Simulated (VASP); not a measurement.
# CmSe2: structure and properties in VASP, part 2 of 5

Wanted: the relaxed cell of CmSe2 and its properties. Left out of this account: 1 further run (orbitals: starting orbitals for a run that is left out). The start is a cell from a database of measured crystal structures.

VASP 6.6.1; r2SCAN, spin-polarised from a ferromagnetic start; plane waves and PAW (Cm, Se).

Still holding for the runs below: The magnetic state follows from one typed start and may not be the lowest. The k-mesh is coarse for a metal. Without U or exact exchange the f electrons of Cm come out too delocalised, which can shrink the cell and pin f bands at the Fermi level.

So far, moment of the cell, from the last line of the log (μB): step 2 (full relaxation (r2SCAN)) 14.0. The relaxed cell has a = 4.114, c = 8.454 Å (conventional setting).

### 3. Second relaxation

A relaxation keeps the plane waves of the cell it began with, so it is repeated from the new cell, on a basis made for it. The mesh changes with the cell too.

The input, INCAR:

```
SYSTEM = CmSe2
PREC = Accurate
ENCUT = 400
EDIFF = 1E-06
NELM = 150
ISMEAR = 0
SIGMA = 0.05
LREAL = .FALSE.
ALGO = Normal
METAGGA = R2SCAN
LASPH = .TRUE.
NBANDS = 40
ISPIN = 2
MAGMOM = 7 7 0 0 0 0
LMAXMIX = 6
AMIX = 0.2
BMIX = 1E-04
AMIX_MAG = 0.8
BMIX_MAG = 1E-04
LORBIT = 11
LWAVE = .FALSE.
LCHARG = .FALSE.
KPAR = 2
IBRION = 2
NSW = 60
ISIF = 3
EDIFFG = -0.01
```

The input, POSCAR:

```
CmSe2
1.0
    4.1138697932      0.0000000000      0.0000000000
    0.0000000000      4.1138697932      0.0000000000
    0.0000000000      0.0000000000      8.4536416848
Cm Se
2 4
Direct
    0.0000000000      0.5000000000      0.7259318029
    0.5000000000      0.0000000000      0.2740681971
    0.0000000000      0.5000000000      0.3688611426
    0.5000000000      0.0000000000      0.6311388574
    0.5000000000      0.5000000000      0.0000000000
    0.0000000000      0.0000000000      0.0000000000
```

The input, KPOINTS:

```
Automatic mesh
0
Gamma
7 7 3
0 0 0
```

The projector-augmented-wave data sets are Cm and Se (PBE family, release 64).

On the command line:

```console
mpirun -np 2 vasp_std
```

Output:

```text
[banner, memory and clock lines left out]
running    2 mpi-ranks, on    1 nodes
 distrk:  each k-point on    1 cores,    2 groups
 distr:  one band on    1 cores,    1 groups

 POSCAR found type information on POSCAR CmSe
 POSCAR found :  2 types and       6 ions
 [... a notice as in an earlier step ...]

 LDA part: xc-table for (None), standard interpolation
 POSCAR, INCAR and KPOINTS ok, starting setup
 FFT: planning ... GRIDC
 FFT: planning ... GRID_SOFT
 FFT: planning ... GRID
 WAVECAR not read
 entering main loop
       N       E                     dE             d eps       ncg     rms          rms(c)
DAV:   1     0.292369808187E+03    0.29237E+03   -0.23562E+04  3200   0.149E+03
DAV:   2    -0.169697121554E+03   -0.46207E+03   -0.44373E+03  3776   0.365E+02
DAV:   3    -0.260664268077E+03   -0.90967E+02   -0.87887E+02  3672   0.151E+02
DAV:   4    -0.269546427380E+03   -0.88822E+01   -0.88229E+01  5440   0.401E+01
DAV:   5    -0.269795807744E+03   -0.24938E+00   -0.24902E+00  5040   0.629E+00    0.525E+01
DAV:   6    -0.274975254260E+03   -0.51794E+01   -0.22135E+02  5584   0.134E+02    0.827E+01
DAV:   7    -0.255938279969E+03    0.19037E+02   -0.55960E+01  4680   0.370E+01    0.443E+01
DAV:   8    -0.256621876182E+03   -0.68360E+00   -0.12859E+01  4744   0.195E+01    0.357E+01
DAV:   9    -0.258145255015E+03   -0.15234E+01   -0.35844E+00  4896   0.124E+01    0.360E+01
DAV:  10    -0.253068186655E+03    0.50771E+01   -0.10183E+01  4784   0.231E+01    0.373E+01
DAV:  11    -0.255807799993E+03   -0.27396E+01   -0.36138E+00  4784   0.102E+01    0.303E+01
DAV:  12    -0.256504169593E+03   -0.69637E+00   -0.13488E+00  5440   0.598E+00    0.251E+01
DAV:  13    -0.256898280417E+03   -0.39411E+00   -0.28204E-01  5408   0.374E+00    0.181E+01
DAV:  14    -0.256917545103E+03   -0.19265E-01   -0.56272E-02  5824   0.155E+00    0.160E+01
DAV:  15    -0.256830945073E+03    0.86600E-01   -0.12160E-02  5128   0.654E-01    0.153E+01
DAV:  16    -0.257000829681E+03   -0.16988E+00   -0.52156E-01  5160   0.417E+00    0.711E+00
DAV:  17    -0.257038675884E+03   -0.37846E-01   -0.10322E-01  5760   0.171E+00    0.442E+00
DAV:  18    -0.257036496102E+03    0.21798E-02   -0.96409E-03  5032   0.503E-01    0.399E+00
DAV:  19    -0.257029927968E+03    0.65681E-02   -0.27804E-02  5544   0.145E+00    0.275E+00
DAV:  20    -0.257022560055E+03    0.73679E-02   -0.27256E-02  5392   0.123E+00    0.181E+00
DAV:  21    -0.257025644679E+03   -0.30846E-02   -0.14043E-02  5224   0.773E-01    0.865E-01
DAV:  22    -0.257026047701E+03   -0.40302E-03   -0.42037E-03  5416   0.392E-01    0.261E-01
DAV:  23    -0.257026197523E+03   -0.14982E-03   -0.61239E-04  4464   0.130E-01    0.111E-01
DAV:  24    -0.257026226514E+03   -0.28991E-04   -0.17709E-04  4976   0.770E-02    0.691E-02
DAV:  25    -0.257026227698E+03   -0.11841E-05   -0.52787E-05  5304   0.534E-02    0.635E-02
DAV:  26    -0.257026227281E+03    0.41662E-06   -0.10343E-05  4488   0.180E-02    0.547E-02
DAV:  27    -0.257026216583E+03    0.10698E-04   -0.13813E-05  5144   0.247E-02    0.427E-02
DAV:  28    -0.257026215278E+03    0.13048E-05   -0.10276E-05  4808   0.223E-02    0.206E-02
DAV:  29    -0.257026218011E+03   -0.27322E-05   -0.23393E-06  3352   0.839E-03    0.102E-02
DAV:  30    -0.257026221028E+03   -0.30169E-05   -0.61798E-07  2336   0.628E-03    0.544E-03
DAV:  31    -0.257026221377E+03   -0.34942E-06   -0.30188E-07  2168   0.430E-03
   1 F= -.25702622E+03 E0= -.25702539E+03  d E =-.257026E+03  mag=    13.9732
 curvature:   0.00 expect dE= 0.000E+00 dE for cont linesearch  0.000E+00
 trial: gam= 0.00000 g(F)=  0.698E-04 g(S)=  0.398E-04 ort = 0.000E+00 (trialstep = 0.100E+01)
 search vector abs. value=  0.110E-03
 bond charge predicted
       N       E                     dE             d eps       ncg     rms          rms(c)
DAV:   1    -0.257025757580E+03    0.46345E-03   -0.26190E-02  3872   0.123E+00    0.218E-01
DAV:   2    -0.257026338869E+03   -0.58129E-03   -0.34137E-03  3584   0.297E-01    0.952E-02
DAV:   3    -0.257026322599E+03    0.16269E-04   -0.20738E-04  5240   0.831E-02    0.600E-02
DAV:   4    -0.257026292495E+03    0.30104E-04   -0.43173E-05  5792   0.413E-02    0.346E-02
DAV:   5    -0.257026279181E+03    0.13314E-04   -0.29939E-05  5408   0.382E-02    0.195E-02
DAV:   6    -0.257026281854E+03   -0.26733E-05   -0.24192E-05  5208   0.234E-02    0.147E-02
DAV:   7    -0.257026282206E+03   -0.35187E-06   -0.31110E-06  2840   0.109E-02
   2 F= -.25702628E+03 E0= -.25702545E+03  d E =-.608292E-04  mag=    13.9728
 trial-energy change:   -0.000061  1 .order   -0.000071   -0.000110   -0.000032
 step:   1.4056(harm=  1.4056)  dis= 0.00177  next Energy=  -257.026298 (dE=-0.770E-04)
 reached required accuracy - stopping structural energy minimisation
```

The job ended after 6.6 min (2 MPI ranks of Intel Xeon 6975P-C (Granite Rapids), shared host; peak memory 0.68 GiB).

Parts of OUTCAR (step 3):

```text
  LATTYP: Found a simple tetragonal cell.
 ALAT       =     4.1138697932
 C/A-ratio  =     2.0549123112

 Found     20 irreducible k-points:

   k-points           NKPTS =     20   k-points in BZ     NKDIM =     20   number of bands    NBANDS=     40

   ENCUT  =  400.0 eV  29.40 Ry    5.42 a.u.   6.71  6.71 13.79*2*pi/ulx,y,z

   NELECT =      60.0000    total number of electrons

 E-fermi :   7.3443

 spin component 1
 k-point     1 :       0.0000    0.0000    0.0000
  band No.  band energies     occupation
    ...
     33       4.9865      1.00000
     34       6.2875      1.00000
     35       6.2875      1.00000
     36       6.3141      1.00000
     37       7.1147      1.00000
     38       8.1099      0.00000
     39       8.1099      0.00000
     40       9.0334      0.00000

 k-point     2 :       0.1429    0.0000    0.0000
  band No.  band energies     occupation
    ...
     32       4.7045      1.00000
     33       4.8567      1.00000
     34       5.8145      1.00000
     35       5.8237      1.00000
     36       6.3708      1.00000
     37       7.5637      0.00000
     38       7.5969      0.00000
     39       7.7477      0.00000
     40       9.3070      0.00000

 k-point     3 :       0.2857    0.0000    0.0000
  band No.  band energies     occupation
    ...
     34       5.0012      1.00000
     35       5.4156      1.00000
     36       6.1970      1.00000
     37       6.3895      1.00000
     38       6.4801      1.00000
     39       9.0754      0.00000
     40       9.4030      0.00000

 k-point     4 :       0.4286    0.0000    0.0000
  band No.  band energies     occupation
    ...
     34       4.6553      1.00000
     35       5.2313      1.00000
     36       5.2381      1.00000
     37       5.2930      1.00000
     38       5.6631      1.00000
     39       9.6763      0.00000
     40       9.8709      0.00000

  Total        0.0089847      0.0089847     -0.0157895      0.0000000      0.0000000      0.0000000
  in kB        0.1006351      0.1006351     -0.1768538      0.0000000      0.0000000      0.0000000
  external PRESSURE =       0.0081388 kB  Pullay stress =       0.0000000 kB

  energy-cutoff  :      400.00
  volume of cell :      143.04
      direct lattice vectors                 reciprocal lattice vectors
     4.114553613  0.000000000  0.000000000     0.243039730  0.000000000  0.000000000
     0.000000000  4.114553613  0.000000000     0.000000000  0.243039730 -0.000000000
     0.000000000  0.000000000  8.449295096     0.000000000  0.000000000  0.118353068

 POSITION                                       TOTAL-FORCE (eV/Angst)
 -----------------------------------------------------------------------------------
      0.00000      2.05728      6.13487         0.000000      0.000000      0.006865
      2.05728      4.11455      2.31442         0.000000     -0.000000     -0.006865
      0.00000      2.05728      3.11631         0.000000     -0.000000     -0.005189
      2.05728      4.11455      5.33299         0.000000      0.000000      0.005189
      2.05728      2.05728      8.44930         0.000000     -0.000000      0.000000
      0.00000      0.00000      8.44930         0.000000      0.000000      0.000000
 -----------------------------------------------------------------------------------
    total drift:                               -0.000000      0.000000      0.000000

  FREE ENERGIE OF THE ION-ELECTRON SYSTEM (eV)
  ---------------------------------------------------
  free  energy   TOTEN  =      -257.0262822062 eV

  energy  without entropy=     -257.0246249686  energy(sigma->0) =     -257.02545359

 total charge
# of ion       s       p       d       f       tot
--------------------------------------------------
    1        2.129   6.332   0.624   7.012  16.097
    2        2.129   6.332   0.624   7.012  16.097
    3        1.435   2.512   0.017   0.000   3.964
    4        1.435   2.512   0.017   0.000   3.964
    5        1.498   2.298   0.042   0.000   3.839
    6        1.498   2.298   0.042   0.000   3.839
--------------------------------------------------
tot         10.125  22.284   1.367  14.023  47.799

 magnetization (x)
# of ion       s       p       d       f       tot
--------------------------------------------------
    1        0.023  -0.364   0.132   6.753   6.544
    2        0.023  -0.364   0.132   6.753   6.544
    3       -0.002  -0.047   0.004   0.000  -0.045
    4       -0.002  -0.047   0.004   0.000  -0.045
    5        0.003  -0.028   0.002   0.000  -0.024
    6        0.003  -0.028   0.002   0.000  -0.024
--------------------------------------------------
tot          0.046  -0.879   0.276  13.507  12.950

[... 4 parts as in an earlier step ...]

[... 11 further parts left out ...]
```

CONTCAR:

```
CmSe2
   1.00000000000000
     4.1145536128713438    0.0000000000000000    0.0000000000000000
     0.0000000000000000    4.1145536128713438    0.0000000000000000
     0.0000000000000000    0.0000000000000000    8.4492950961952378
  Cm              Se
     2     4
Direct
     0.0000000000000000    0.5000000000000000    0.7260808710343170
     0.5000000000000000    1.0000000000000000    0.2739191289656831
     0.0000000000000000    0.5000000000000000    0.3688246974496535
     0.5000000000000000    1.0000000000000000    0.6311753025503465
     0.5000000000000000    0.5000000000000000    1.0000000000000000
     0.0000000000000000    0.0000000000000000    1.0000000000000000
```

Little changed from the start: no atom moved by 0.005 Å and no cell edge by 0.1 %.

Numbers from this step:

| Quantity | Value |
| --- | --- |
| irreducible k-points | 20 |
| free energy (TOTEN) | -257.0263 eV |
| energy at zero smearing | -257.0255 eV |
| Fermi energy | 7.344 eV |
| pressure | 8.14e-4 GPa |
| moment of the cell, from the last line of the log | 13.97 μB |
| SCF cycles over all ionic steps | 38 |

It ends with a largest force of 0.007 eV/Å and a pressure of 0.00 GPa. The volume moved by only 0.02 %, so the volume is settled.

(Continued in part 3 of 5.)

[Lines on the potential files, build, host, timing and source positions are cut from VASP's logs without a mark.]

[Logs are printed without paths, hosts, clocks, repeated set-up lines and the standing remarks that a program may print on its own settings, such as how far it seeks lower states.]

[Hosts, paths, dates, database ids (printed as entryN), source tags and the programs' standing remarks are cut or masked in the printed files.]

[A measured line is paired with the nearest computed mode of its activity, which favours agreement.]

[In band tables of VASP the shares of atoms and orbitals are scaled to a sum of 1 inside the atoms' spheres.]
